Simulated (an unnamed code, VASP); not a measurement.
# Cross-check of SnSe2 between VASP and the unnamed code

Aim: how closely do two programs agree when they are given the same cell, functional and k mesh? The cell is generated by rule, not measured, and may not be a known phase. The cell is taken from a series of runs on this material, whose earlier steps may have relaxed, scaled, displaced or heated it; both programs get it as it stands.

Method: plane waves, with VASP 6.6.1 beside it; PBEsol, in the unnamed code.

The structure was built from a prototype and need not be the compound's stable phase.

**1. Set-up**

Symmetry: I4_1/acd, No. 142, tetragonal system. The conventional cell has a = 6.756 Å, b = 6.756 Å, c = 13.511 Å, α = 90.00°, β = 90.00°, γ = 90.00°. Nearest to Sn lie 8 Se at 2.80 to 3.06 Å. Nearest to Se lie 4 Sn at 2.80 to 3.06 Å. Farther neighbours and most contacts between anions are not listed.

**2. VASP: single point, PBEsol, pair 1**

With cell and atoms fixed, the geometry can't cause a difference; cores, projectors, grids and the points listed under the comparison can.

Lines of VASP's logs that name or quote its potential files are left out.

File INCAR:

```
SYSTEM = SnSe2
PREC = Accurate
ENCUT = 500
EDIFF = 1E-06
NELM = 120
ISMEAR = 1
SIGMA = 0.2
LREAL = .FALSE.
ALGO = Normal
GGA = PS
NBANDS = 64
LORBIT = 11
LWAVE = .FALSE.
LCHARG = .FALSE.
ISIF = 2
LASPH = .TRUE.
GGA_COMPAT = .FALSE.
KPAR = 2
```

File POSCAR:

```
SnSe2
1.0
    0.0000000000      0.0000000000     -6.7556461880
    6.7556461880      0.0000000000      0.0000000000
    3.3778230940     -6.7556461880     -3.3778230940
Sn Se
4 8
Direct
    0.7500000000      0.2500000000      0.5000000000
    0.2500000000      0.7500000000      0.5000000000
    0.5000000000      0.5000000000      0.0000000000
    0.0000000000      0.0000000000      0.0000000000
    0.6250000000      0.6575653526      0.2500000000
    0.1250000000      0.0924346474      0.2500000000
    0.3424346474      0.8750000000      0.7500000000
    0.9075653526      0.3750000000      0.7500000000
    0.4075653526      0.3750000000      0.7500000000
    0.8424346474      0.8750000000      0.7500000000
    0.1250000000      0.5924346474      0.2500000000
    0.6250000000      0.1575653526      0.2500000000
```

File KPOINTS:

```
Automatic mesh
0
Gamma
6 6 6
0 0 0
```

Potentials, in the order of the species: Sn_d and Se (PBE family, release 64).

Launch:

```sh
$ mpirun -np 2 vasp_std
```

Numbers of over 12 decimals in the logs are rounded to 6 here.

The program printed:

```text
[banner, memory and clock lines left out]
running    2 mpi-ranks, on    1 nodes
 distrk:  each k-point on    1 cores,    2 groups
 distr:  one band on    1 cores,    1 groups

 POSCAR found type information on POSCAR SnSe
 POSCAR found :  2 types and      12 ions
|                                                                             |
|               ----> ADVICE to this user running VASP <----                  |
|                                                                             |
|     You enforced a specific xc type in the INCAR file but a different       |
|     [... a line on the potential file left out ...]
|     I HOPE YOU KNOW WHAT YOU ARE DOING!                                     |
|                                                                             |

 LDA part: xc-table for (Slater+PW92), standard interpolation
 POSCAR, INCAR and KPOINTS ok, starting setup
 FFT: planning ... GRIDC
 FFT: planning ... GRID_SOFT
 FFT: planning ... GRID
 WAVECAR not read
 entering main loop
       N       E                     dE             d eps       ncg     rms          rms(c)
DAV:   1     0.115319816290E+04    0.11532E+04   -0.43896E+04  4032   0.185E+03
DAV:   2     0.170680807138E+03   -0.98252E+03   -0.95343E+03  3912   0.546E+02
DAV:   3    -0.310553079133E+02   -0.20174E+03   -0.19485E+03  4496   0.199E+02
DAV:   4    -0.476741604213E+02   -0.16619E+02   -0.16130E+02  4584   0.563E+01
DAV:   5    -0.482883433898E+02   -0.61418E+00   -0.60943E+00  4904   0.112E+01    0.861E+00
DAV:   6    -0.475574340724E+02    0.73091E+00   -0.18750E+00  5152   0.752E+00    0.518E+00
DAV:   7    -0.475280317105E+02    0.29402E-01   -0.36506E-01  5056   0.201E+00    0.175E+00
DAV:   8    -0.475214902738E+02    0.65414E-02   -0.40126E-02  5080   0.124E+00    0.221E-01
DAV:   9    -0.475216352640E+02   -0.14499E-03   -0.43113E-03  5000   0.427E-01    0.814E-02
DAV:  10    -0.475218166928E+02   -0.18143E-03   -0.57879E-04  4952   0.116E-01    0.172E-02
DAV:  11    -0.475218590652E+02   -0.42372E-04   -0.66000E-05  4752   0.301E-02    0.906E-03
DAV:  12    -0.475218634709E+02   -0.44057E-05   -0.77858E-06  3848   0.106E-02    0.370E-03
DAV:  13    -0.475218643045E+02   -0.83360E-06   -0.71320E-07  2736   0.373E-03
   1 F= -.47521864E+02 E0= -.47523678E+02  d E =0.544095E-02
```

Parts of OUTCAR (step 2):

```text
ion  position               nearest neighbor table
   1  0.750  0.250  0.500-   9 2.80  10 2.80  11 2.80  12 2.80   5 3.06   6 3.06   7 3.06   8 3.06

  LATTYP: Found a body centered tetragonal cell.
 ALAT       =     6.7556461880
 C/A-ratio  =     2.0000000000

 Subroutine GETGRP returns: Found 16 space group operations
 (whereof  4 operations were pure point group operations)

The static configuration has the point symmetry S_4 .
 The point group associated with its full space group is D_4h.

 Found     30 irreducible k-points:

   k-points           NKPTS =     30   k-points in BZ     NKDIM =     30   number of bands    NBANDS=     64

   dimension x,y,z NGX =    50 NGY =   50 NGZ =   60
   dimension x,y,z NGXF=   100 NGYF=  100 NGZF=  120

   ENCUT  =  500.0 eV  36.75 Ry    6.06 a.u.  12.32 12.32 15.09*2*pi/ulx,y,z

   NELECT =     104.0000    total number of electrons

 k-points in reciprocal lattice and weights: Automatic mesh
   0.00000000  0.00000000  0.00000000       0.005
   0.16666667  0.00000000  0.00000000       0.037
   0.33333333  0.00000000  0.00000000       0.037
   0.50000000  0.00000000  0.00000000       0.019
   0.16666667  0.16666667  0.00000000       0.037
   0.33333333  0.16666667  0.00000000       0.074
   0.50000000  0.16666667 -0.00000000       0.074
  -0.33333333  0.16666667  0.00000000       0.074
  -0.16666667  0.16666667  0.00000000       0.019
[...]
-0.16666667 -0.16666667  0.33333333       0.019
   0.00000000  0.00000000  0.50000000       0.005

 average (electrostatic) potential at core
       1-102.1216       2-102.1216       3-102.1216       4-102.1216       5 -53.3894
       6 -53.3894       7 -53.3894       8 -53.3894       9 -53.3894      10 -53.3894
      11 -53.3894      12 -53.3894

 E-fermi :   4.6709

 k-point     1 :       0.0000    0.0000    0.0000
  band No.  band energies     occupation
    ...
     45       3.0804      2.00000
     46       3.3409      2.00000
     47       3.3409      2.00000
     48       4.2512      2.01149
     49       4.3925      2.06412
     50       4.8597     -0.03661
     51       4.8597     -0.03661
     52       4.9650     -0.05791
     53       4.9902     -0.04644
     54       5.1325     -0.00523
    ...

 k-point     2 :       0.1667    0.0000    0.0000
  band No.  band energies     occupation
    ...
     47       3.6665      2.00000
     48       4.1589      2.00177
     49       4.3036      2.02613
     50       4.4752      2.04555
     51       4.5719      1.73487
     52       4.7844      0.19018
     53       4.8596     -0.03649
     54       5.0528     -0.02119
     55       5.4427     -0.00000
     56       5.6629     -0.00000
    ...

 k-point     3 :       0.3333    0.0000    0.0000
  band No.  band energies     occupation
    ...
     48       3.8662      2.00000
     49       4.0613      2.00014
     50       4.3638      2.05211
     51       4.4044      2.06782
     52       4.6535      1.14654
     53       4.7808      0.20778
     54       4.9793     -0.05149
     55       5.3307     -0.00003
     56       5.3973     -0.00000
     57       6.4816     -0.00000
    ...

  Total        0.6719233     -1.1613577      0.6719233      0.0000000      0.0000000      0.0000000
  in kB        3.4916410     -6.0349807      3.4916410      0.0000000      0.0000000      0.0000000
  external PRESSURE =       0.3161004 kB  Pullay stress =       0.0000000 kB

  energy-cutoff  :      500.00
  volume of cell :      308.32
      direct lattice vectors                 reciprocal lattice vectors
     0.000000000  0.000000000 -6.755646188     0.000000000  0.074012165 -0.148024330
     6.755646188  0.000000000  0.000000000     0.148024330  0.074012165  0.000000000
     3.377823094 -6.755646188 -3.377823094     0.000000000 -0.148024330  0.000000000

 POSITION                                       TOTAL-FORCE (eV/Angst)
 -----------------------------------------------------------------------------------
      3.37782     -3.37782     -6.75565        -0.000000     -0.000000     -0.000000
      6.75565     -3.37782     -3.37782        -0.000000     -0.000000     -0.000000
      3.37782      0.00000     -3.37782        -0.000000     -0.000000     -0.000000
      0.00000      0.00000      0.00000        -0.000000      0.000000     -0.000000
      5.28673     -1.68891     -5.06673         0.498356      0.000000     -0.000000
      1.46891     -1.68891     -1.68891        -0.498356     -0.000000     -0.000000
      8.44456     -5.06673     -4.84673        -0.000000     -0.000000      0.498356
      5.06673     -5.06673     -8.66456        -0.000000     -0.000000     -0.498356
      5.06673     -5.06673     -5.28673        -0.000000      0.000000     -0.498356
      8.44456     -5.06673     -8.22456        -0.000000      0.000000      0.498356
      4.84673     -1.68891     -1.68891        -0.498356     -0.000000     -0.000000
      1.90891     -1.68891     -5.06673         0.498356      0.000000     -0.000000
 -----------------------------------------------------------------------------------
    total drift:                               -0.000000     -0.000000     -0.000000

  FREE ENERGIE OF THE ION-ELECTRON SYSTEM (eV)
  ---------------------------------------------------
  free  energy   TOTEN  =       -47.5218643045 eV

  energy  without entropy=      -47.5273052571  energy(sigma->0) =      -47.52367796

 total charge
# of ion       s       p       d       tot
------------------------------------------
    1        1.225   0.814  10.045  12.083
    2        1.225   0.814  10.045  12.083
    3        1.225   0.814  10.045  12.083
    4        1.225   0.814  10.045  12.083
    5        1.502   2.218   0.029   3.748
    6        1.502   2.218   0.029   3.748
    7        1.502   2.218   0.029   3.748
    8        1.502   2.218   0.029   3.748
    9        1.502   2.218   0.029   3.748
   10        1.502   2.218   0.029   3.748
   11        1.502   2.218   0.029   3.748
   12        1.502   2.218   0.029   3.748
--------------------------------------------------
tot         16.912  20.995  40.411  78.318

[... 3 further parts left out ...]
```

The run ends at a pressure of 0.03 GPa, with forces up to 0.50 eV/Å.

**3. The unnamed code: single point, PBEsol, pair 1**

The unnamed code runs on its default PAW (the set named soft_2) files.

The same cell, functional, mesh and smearing now go to the unnamed code, which takes its cutoff from its data sets.

File input.yaml:

```yaml
crystal:
  lattice:
    - [0.0, 0.0, -6.755646188]
    - [6.755646188, 0.0, 0.0]
    - [3.377823094, -6.755646188, -3.377823094]
  atoms:
    - { symbol: Sn, position: [0.75, 0.25, 0.5] }
    - { symbol: Sn, position: [0.25, 0.75, 0.5] }
    - { symbol: Sn, position: [0.5, 0.5, 0.0] }
    - { symbol: Sn, position: [0.0, 0.0, 0.0] }
    - { symbol: Se, position: [0.625, 0.6575653526, 0.25] }
    - { symbol: Se, position: [0.125, 0.0924346474, 0.25] }
    - { symbol: Se, position: [0.3424346474, 0.875, 0.75] }
    - { symbol: Se, position: [0.9075653526, 0.375, 0.75] }
    - { symbol: Se, position: [0.4075653526, 0.375, 0.75] }
    - { symbol: Se, position: [0.8424346474, 0.875, 0.75] }
    - { symbol: Se, position: [0.125, 0.5924346474, 0.25] }
    - { symbol: Se, position: [0.625, 0.1575653526, 0.25] }
kpoints:
  mp_grid: { grid: [6, 6, 6] }
hamiltonian:
  xc: pbesol
scf:
  occupations: { method: methfessel_paxton, width: 0.2 }
output:
  forces: true
  stress: true
  eigenvalues: true
```

Launch:

```sh
$ dft run input.yaml --threads 4 --pin off --max-ram 7168MiB --backend cpu --events-out ev --progress --plain --runs-dir out
```

The program printed:

```text
Engine: dft, aarch64-unknown-linux-gnu
Pseudopotentials: kind: paw
Pseudopotential: Sn, paw, valence charge 14, recommended cutoff 420 eV (normal), Sn.paw
Pseudopotential: Se, paw, valence charge 16, recommended cutoff 420 eV (normal), Se.paw
Functional definition: PBEsol
  exchange = pbesol_x
  correlation = pbesol_c
Crystal: 12 atoms, lattice volume = 308.319 Å³
Basis set: ecut = 420 eV, 6063 PW (Γ), exchange–correlation on 96×96×120 points (8 copies of the dense FFT grid, shifted against one another)
Bands: 111, of which v1, the nominal top of the filled ones, is band 92 counted from 1 (91 counted from 0)
Symmetry: 16 space group operations
Space group: I41/acd (ITA 142), of the structure as read, at distance tolerance 6.8e-5 Å
k-points: 30 of 216
Non-local potential: Sn, projectors of the file, l = 0: 2, l = 1: 2, l = 2: 2, l = 3: 2
Non-local potential: Se, projectors of the file, l = 0: 2, l = 1: 2, l = 2: 3, l = 3: 1
PAW form: soft (Blöchl's): semilocal exchange-correlation on the pseudo side does not see the compensation charge
PAW frozen core: Sn, regenerated for the run's functional, and the local potential with it (the file was generated under x = pbe(κ = 0.804, μ = 0.219515), c = pbe(β = 0.066725))
PAW frozen core: Se, regenerated for the run's functional, and the local potential with it (the file was generated under x = pbe(κ = 0.804, μ = 0.219515), c = pbe(β = 0.066725))
PAW one-centre angular grid: Sn, 590 points (default); XC on 64 Gauss nodes
PAW one-centre angular grid: Se, 590 points (default); XC on 64 Gauss nodes
Initial density: superposition of atomic densities (neutral atoms: chi_scale 0, normalization atom), corrected by the library's trained network
Initial wavefunctions: pseudopotential atomic-orbital guess
Functional: x = pbesol(κ = 0.804, μ = 0.123457), c = pbesol(β = 0.046)
SCF iter   1: F=—  HF=-67192.452010 eV  |F-HF|=—  |Δ(HF+E_count)|=         —  Δρ=2.48e-3  dr2=1.57e-2  ethr=1.77e-3  ⟨swp⟩=7.5  Hψ=12891  notcnv=0
preconditioner: auto → LDOS  [metal: Δε(μ)=0.032 eV  Ē_g=15.254 eV  σ=0.200 eV  W_gap=0.13  n_scr=68 (ndim 8)  ℏωp=21.6 eV  f_vac=0.080  D(μ)=9.84/eV (n_scr^D=68)  β→1.0]
SCF iter   2: F=—  HF=-67192.446292 eV  |F-HF|=—  |Δ(HF+E_count)|=   5.72e-3  S|Δr|=    0.00e0  Δρ=9.13e-4  dr2=1.93e-3  ethr=8.51e-6  ⟨swp⟩=2.0  Hψ=6605  notcnv=0  defer=5
SCF iter   3: F=—  HF=-67192.444801 eV  |F-HF|=—  |Δ(HF+E_count)|=   1.49e-3  S|Δr|=    0.00e0  Δρ=2.75e-4  dr2=2.40e-4  ethr=1.05e-6  ⟨swp⟩=2.0  Hψ=5850  notcnv=0  defer=5
SCF iter   4: F=—  HF=-67192.444711 eV  |F-HF|=—  |Δ(HF+E_count)|=   9.04e-5  S|Δr|=    0.00e0  Δρ=6.59e-5  dr2=1.30e-5  ethr=1.30e-7  ⟨swp⟩=2.0  Hψ=5851  notcnv=0  defer=5
SCF iter   5: F=—  HF=-67192.444729 eV  |F-HF|=—  |Δ(HF+E_count)|=   1.86e-5  S|Δr|=    0.00e0  Δρ=1.87e-5  dr2=1.31e-6  ethr=7.09e-9  ⟨swp⟩=3.4  Hψ=7316  notcnv=0  defer=5
SCF iter   6: F=-67192.444729 eV  HF=-67192.444729 eV  |F-HF|=5.54e-8  |Δ(HF+E_count)|=   1.85e-7  S|Δr|=    0.00e0  Δρ=4.67e-6  dr2=9.30e-8  ethr=5.43e-11  ⟨swp⟩=8.7  Hψ=16809  notcnv=0
SCF 1 converged in 6 iterations: F = -67192.444729 eV  dr2 = 9.30e-8
  greatest PAW one-centre occupation: 1.000 electrons in one spin orbital (limit 2), on the Se atom at site 11 (counted from 0), in its partial waves of l = 2
SCF converged after 6 iterations
Stability not checked: this state was not tested for a lower state beside it, because cold or Methfessel-Paxton smearing, or corrected tetrahedra, fill the levels in a way that the test cannot read (fill_not_monotonic; see scf.lower_state_search)
Free energy (F): -67192.444729 eV
Harris-Foulkes:  -67192.444729 eV  (|F-HF|=5.54e-8)
Internal energy: -67192.450088 eV  (E = F + TS)
E sigma→0 (E₀):  -67192.446069 eV
Entropy (-TS):   0.005359 eV (0.447 meV/atom)
Fermi energy:    8.622083 eV
--- Per-component energies (eV) ---
  E_band       = -3426.968470
  E_kinetic    = 1690.882746
  E_local      = -23040.354833  (includes V_loc(G=0)·N_el)
  E_nonlocal   = -4859.140504
  E_hartree    = 11815.380675
  E_xc         = -2340.345880
  E_vxc        = -1167.879373  (∫ρ·V_xc dr)
  E_paw        = -31205.779568  (= ΣΔE_a)
  E_vpaw       = 318.750689  (= ΣTr[D̂ρ^β])
  E_aug_tail   = -0.004779  (compensation charges beyond the density's cutoff)
  E_ewald      = -19262.294909
  E_core_change = 9.206963  (= ΣΔE_core)
  E_smearing   = 0.005359  (= −TS)
  E_closure    = -0.000000  (closes the sum)
  Σ components = -67192.444729   (vs F -67192.444729, Δ=0.00e0)
--- Forces (eV/Å), atoms counted from 1 ---
  atom   1  Sn     0.00000000     0.00000000     0.00000000
  atom   2  Sn     0.00000000     0.00000000     0.00000000
  atom   3  Sn     0.00000000     0.00000000     0.00000000
  atom   4  Sn    -0.00000000     0.00000000     0.00000000
  atom   5  Se     0.50026892    -0.00000000    -0.00000000
  atom   6  Se    -0.50026892     0.00000000    -0.00000000
  atom   7  Se    -0.00000000     0.00000000     0.50026892
  atom   8  Se    -0.00000000     0.00000000    -0.50026892
  atom   9  Se    -0.00000000     0.00000000    -0.50026892
  atom  10  Se    -0.00000000     0.00000000     0.50026892
  atom  11  Se    -0.50026892    -0.00000000    -0.00000000
  atom  12  Se     0.50026892     0.00000000    -0.00000000
  max |Σ_I F_I| component: 2.22e-16 eV/Å
--- Stress (GPa, compression-positive) ---
        0.296047       0.000000       0.000000
        0.000000      -0.661414       0.000000
        0.000000       0.000000       0.296047
  P = ⅓ Tr σ = -0.0231 GPa (-0.231 kbar)
--- Band table (eV; the first three rows and the last of 30) ---
  k-point 0: bands = [... 88 lower, 8.3456, 8.8092, 8.8092, 8.9141, 8.9411, 9.0824, 9.5586, 9.7393, ... 15 higher]
  k-point 1: bands = [... 88 lower, 8.0732, 8.7263, 8.7263, 8.7932, 8.8514, 9.1217, 9.3500, 9.5752, ... 15 higher]
  k-point 2: bands = [... 88 lower, 8.2462, 8.4981, 8.5113, 8.5568, 8.5568, 8.6929, 9.2418, 9.5576, ... 15 higher]
  k-point 29: bands = [... 88 lower, 7.1033, 7.1033, 8.0379, 8.0379, 9.2758, 9.2758, 9.6542, 9.6542, ... 15 higher]
```

It took 15 s on 4 threads of Arm Neoverse V1, shared host; peak memory 1.4 GiB.

The run ends at a pressure of -0.02 GPa, with forces up to 0.50 eV/Å.

**4. Comparison**

Known differences besides the potentials themselves: the data sets hold 184 valence electrons in the unnamed code (on its default PAW (the set named soft_2) files) and 104 in VASP; the cutoff is 420 eV in the unnamed code and 500 eV in VASP; the unnamed code makes its cores anew for this functional, VASP keeps those of its PBE data sets. Total energies have different zeros and are not compared.

Both answers:

| quantity | unnamed code | VASP | difference |
| --- | --- | --- | --- |
| pressure (GPa) | -0.02 | 0.03 | -0.05 |

Forces on 7 of the 12 atoms, those with the largest forces and the largest differences (eV/Å; atoms numbered as in POSCAR):

| atom | unnamed code x, y, z | VASP x, y, z |
| --- | --- | --- |
| Se5 | 0.500, 0.000, 0.000 | 0.498, 0.000, 0.000 |
| Se6 | -0.500, 0.000, 0.000 | -0.498, 0.000, 0.000 |
| Se8 | 0.000, 0.000, -0.500 | 0.000, 0.000, -0.498 |
| Se9 | 0.000, 0.000, -0.500 | 0.000, 0.000, -0.498 |
| Se10 | 0.000, 0.000, 0.500 | 0.000, 0.000, 0.498 |
| Se11 | -0.500, 0.000, 0.000 | -0.498, 0.000, 0.000 |
| Se12 | 0.500, 0.000, 0.000 | 0.498, 0.000, 0.000 |

The forces differ by 0.9 meV/Å r.m.s., which is 0.4 % of the r.m.s. force of 0.235 eV/Å (both taken over all components).

(Part 1 of 2 ends here.)

[Lines on the potential files, build, host, timing and source positions are cut from VASP's logs without a mark.]

[Logs are printed without paths, hosts, clocks, repeated set-up lines and the standing remarks that a program may print on its own settings, such as how far it seeks lower states.]

[Hosts, paths, dates, database ids (printed as entryN), source tags and the programs' standing remarks are cut or masked in the printed files.]

[VASP runs that did not converge can be left out without a line of their own.]
